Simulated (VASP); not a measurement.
# AlInBi2 (P-4m2) in VASP: single point with r2SCAN

Aim: the single point of AlInBi2 with r2SCAN.

All numbers are computed with VASP 6.6.1; they aren't measurements. Logs are shortened: lines on timing, memory, paths and dates and some standing lists are left out, and cuts for length are marked.

### 1 The crystal as given

The structure is tetragonal, space group P-4m2 (No. 115). Conventional cell: a = 4.642 Å, b = 4.642 Å, c = 6.552 Å, α = 90.00°, β = 90.00°, γ = 90.00°. Al (site symmetry -4m2) has 4 Bi at 2.78 Å as nearest neighbours. Bi (site symmetry 2mm) has 2 Al at 2.78 Å and 2 In at 2.91 Å as nearest neighbours. In (site symmetry -4m2) is surrounded by 4 Bi at 2.91 Å.

The cell was built by a generator and needn't be a form met in nature.

### 2 Single point, r2SCAN

POSCAR

```
AlInBi2
1.0
    4.6421764281      0.0000000000      0.0000000000
    0.0000000000      4.6421764281      0.0000000000
    0.0000000000      0.0000000000      6.5516375778
Al Bi In
1 2 1
Direct
    0.0000000000      0.0000000000      0.0000000000
    0.0000000000      0.5000000000      0.2333600727
    0.5000000000      0.0000000000      0.7666399273
    0.5000000000      0.5000000000      0.5000000000
```

INCAR.step1

```
ALGO = Normal ; EDIFF = 1E-4
ENCUT = 520 ; GGA = PE
ISMEAR = -1 ; LASPH = T
LCHARG = F ; LREAL = F
LWAVE = T ; NBANDS = 31
NELM = 100 ; PREC = Accurate
SIGMA = 0.02
```

INCAR.step2

```
ALGO = Normal ; EDIFF = 1E-6
ENCUT = 520 ; ISIF = 2
ISMEAR = -1 ; ISTART = 1
LASPH = T ; LCHARG = F
LMIXTAU = T ; LREAL = F
LWAVE = F ; METAGGA = R2SCAN
NBANDS = 31 ; NELM = 100
PREC = Accurate ; SIGMA = 0.02
```

KPOINTS

```
k-points
0
Gamma
  6 6 4
```

Potentials or basis: VASP PAW PBE potentials, release 64 (Al, Bi_d, In_d).

The run is started by

```
$ cat potpaw_PBE.64/Al/POTCAR potpaw_PBE.64/Bi_d/POTCAR potpaw_PBE.64/In_d/POTCAR > POTCAR
$ cp INCAR.step1 INCAR
$ mpirun -np 1 vasp_std > vasp.out
$ cp INCAR.step2 INCAR
$ mpirun -np 1 vasp_std > vasp.out
```

OUTCAR:

```text
EDIFF = 1E-6
   ENCUT = 520
   ISIF = 2
   ISMEAR = -1
   ISTART = 1
   LASPH = T
   LREAL = F
   METAGGA = R2SCAN
   NELM = 100
   PREC = Accurate

 ion  position               nearest neighbor table
   1  0.000  0.000  0.000-   2 2.78   3 2.78   2 2.78   3 2.78
   2  0.000  0.500  0.233-   1 2.78   1 2.78   4 2.91   4 2.91
   3  0.500  0.000  0.767-   1 2.78   1 2.78   4 2.91   4 2.91
   4  0.500  0.500  0.500-   2 2.91   3 2.91   3 2.91   2 2.91

  LATTYP: Found a simple tetragonal cell.
 ALAT       =     4.6421764281
 C/A-ratio  =     1.4113288625

  Lattice vectors:

 A1 = (   4.6421764281,   0.0000000000,   0.0000000000)
 A2 = (   0.0000000000,   4.6421764281,   0.0000000000)
 A3 = (   0.0000000000,   0.0000000000,   6.5516375778)

Analysis of symmetry for initial positions (statically):
=====================================================================
 Subroutine PRICEL returns:
 Original cell was already a primitive cell.

 Routine SETGRP: Setting up the symmetry group for a
 simple tetragonal supercell.

 Subroutine GETGRP returns: Found  8 space group operations
 (whereof  8 operations were pure point group operations)
 out of a pool of 16 trial point group operations.

The static configuration has the point symmetry D_2d.

Analysis of symmetry for dynamics (positions and initial velocities):
=====================================================================
 Subroutine PRICEL returns:
 Original cell was already a primitive cell.

 Routine SETGRP: Setting up the symmetry group for a
 simple tetragonal supercell.

 Subroutine GETGRP returns: Found  8 space group operations
 (whereof  8 operations were pure point group operations)
 out of a pool of 16 trial point group operations.

The dynamic configuration has the point symmetry D_2d.

 Subroutine INISYM returns: Found  8 space group operations
 (whereof  8 operations are pure point group operations),
 and found     1 'primitive' translations

----------------------------------------------------------------------------------------

                                     Primitive cell

  volume of cell :     141.1865

  direct lattice vectors                    reciprocal lattice vectors
     4.642176428  0.000000000  0.000000000     0.215416199  0.000000000  0.000000000
[... 89 lines left out ...]
   NELM   =    100;   NELMIN=  2; NELMDL=  0     # of ELM steps
   EDIFF  = 0.1E-05   stopping-criterion for ELM
   LREAL  =      F    real-space projection
   EDIFFG = 0.1E-04   stopping-criterion for IOM
   NSW    =      0    number of steps for IOM
   IBRION =     -1    ionic relax: 0-MD 1-quasi-New 2-CG
   NFREE  =      0    steps in history (QN), initial steepest desc. (CG)
   ISIF   =      2    stress and relaxation
   ISYM   =      2    0-nonsym 1-usesym 2-fastsym
   POTIM  = 0.5000    time-step for ionic-motion
   TEBEG  =    0.0;   TEEND  =   0.0 temperature during run
   PSTRESS=    0.0 pullay stress
   NELECT =      46.0000    total number of electrons
   NUPDOWN=      -1.0000    fix difference up-down
   EMIN   =  10.00;   EMAX   =-10.00  energy-range for DOS
   EFERMI =   0.00;   METHOD = LEGACY
   ISMEAR =    -1;   SIGMA  =   0.02  broadening in eV -4-tet -1-fermi 0-gaus
   EFERMI_NEDOS =   21; number of points for ismear=-14 and -15
   IALGO  =     38    algorithm
   IMIX   =      4    mixing-type and parameters
     AMIX     =   0.40;   BMIX     =  1.00
     AMIX_MAG =   1.60;   BMIX_MAG =  1.00
  volume/ion in A,a.u.               =      35.30       238.19
  Fermi-wavevector in a.u.,A,eV,Ry     =   1.126496  2.128769 17.265707  1.268994
  Thomas-Fermi vector in A             =   2.263178
   LORBIT       =      0    0 simple, 1 ext, 2 COOP (PROOUT), +10 PAW based schemes
   METAGGA = R2SCAN    functional components
   LHFCALC =     F    Hartree Fock is set to
   AEXX    =    0.0000 exact exchange contribution
   IVDW    =     0    specifies the selected vdW correction
   LEPSILON=     F    determine dielectric tensor
   LRPA    =     F    only Hartree local field effects (RPA)
 non-spin polarized calculation
  energy-cutoff  :      520.00
  volume of cell :      141.19
 maximum number of plane-waves:      3848
 NGX is ok and might be reduce to    36
   NGX = 17   NGY = 17   NGZ = 25

 number of electron      45.9999981 magnetization

 Free energy of the ion-electron system (eV)
  ---------------------------------------------------
  ext. energy  EPLUGINS =         0.00000000
  ---------------------------------------------------
  free energy    TOTEN  =      -146.44736706 eV

  energy without entropy =     -146.44694135  energy(sigma->0) =     -146.44715421

 E-fermi :   4.4619     XC(G=0):  -9.1614

 val. band max:        4.4609549665   @ k =   0.0000   0.0000   0.0000
 cond. band min:       4.6815595447   @ k =   0.5000   0.0000   0.5000
 fundamental gap:      0.2206045782
 Fermi energy:         4.4619004545

 k-point     1 :       0.0000    0.0000    0.0000
  band No.  band energies     occupation
      1     -18.4828      2.00000
      2     -18.4803      2.00000
      3     -18.4803      2.00000
      4     -18.4750      2.00000
      5     -18.4622      2.00000
      6     -18.4622      2.00000
[... 805 lines left out ...]
     30      10.5781      0.00000
     31      10.8809      0.00000

 [... further k-points ...]

------------------------ aborting loop because EDIFF is reached ----------------------------------------

  FORCE on cell =-STRESS in cart. coord.  units (eV):
  Direction    XX          YY          ZZ          XY          YZ          ZX
  --------------------------------------------------------------------------------------
  -------------------------------------------------------------------------------------
  Total       -0.0753200     -0.0753200     -0.0743568      0.0000000      0.0000000      0.0000000
  in kB       -0.8547282     -0.8547282     -0.8437977      0.0000000      0.0000000      0.0000000
  external PRESSURE =      -0.8510847 kB  Pullay stress =       0.0000000 kB

 VOLUME and BASIS-vectors are now :
 -----------------------------------------------------------------------------
  energy-cutoff  :      520.00
  volume of cell :      141.19
      direct lattice vectors                 reciprocal lattice vectors
     4.642176428  0.000000000  0.000000000     0.215416199  0.000000000  0.000000000
     0.000000000  4.642176428  0.000000000     0.000000000  0.215416199  0.000000000
     0.000000000  0.000000000  6.551637578     0.000000000  0.000000000  0.152633596

 POSITION                                       TOTAL-FORCE (eV/Angst)
 -----------------------------------------------------------------------------------
      0.00000      0.00000      0.00000         0.000000      0.000000      0.000000
      0.00000      2.32109      1.52889         0.000000      0.000000     -0.015092
      2.32109      0.00000      5.02275         0.000000     -0.000000      0.015092
      2.32109      2.32109      3.27582         0.000000      0.000000      0.000000
 -----------------------------------------------------------------------------------
    total drift:                                0.000000      0.000000      0.000000

  FREE ENERGIE OF THE ION-ELECTRON SYSTEM (eV)
  ---------------------------------------------------
  free  energy   TOTEN  =      -146.4473670603 eV

  energy  without entropy=     -146.4469413534  energy(sigma->0) =     -146.44715421
```

OUTCAR.step1:

```text
EDIFF = 1E-4
   ENCUT = 520
   GGA = PE
   ISMEAR = -1
   LASPH = T
[... 1045 lines left out ...]
      0.00000      0.00000      0.00000         0.000000      0.000000      0.000000
      0.00000      2.32109      1.52889         0.000000      0.000000     -0.063899
      2.32109      0.00000      5.02275         0.000000      0.000000      0.063899
      2.32109      2.32109      3.27582         0.000000      0.000000      0.000000
 -----------------------------------------------------------------------------------
    total drift:                                0.000000      0.000000      0.000000

  FREE ENERGIE OF THE ION-ELECTRON SYSTEM (eV)
  ---------------------------------------------------
  free  energy   TOTEN  =       -13.8786822238 eV

  energy  without entropy=      -13.8778597628  energy(sigma->0) =      -13.87827099
```

Run time: 3.6 min. Hardware: 1 thread of Intel Xeon Platinum 8488C (Sapphire Rapids), shared host; peak memory 0.34 GiB.

What came out:

```
Free energy            : -146.4474 eV
Pressure               : -0.1 GPa
Largest force          : 0.015 eV/Å
Band gap on the k mesh : none (metal or under the smearing width)
```

Forces in eV/Å, atoms in the order of the input:
```
Al   0.000  0.000  0.000
Bi   0.000  0.000 -0.015
Bi   0.000  0.000  0.015
In   0.000  0.000  0.000
```

Caveat: the PAW data sets were made with another functional, which shifts forces and pressure a little; spin-orbit coupling is left out, which moves the levels of the heavy elements.
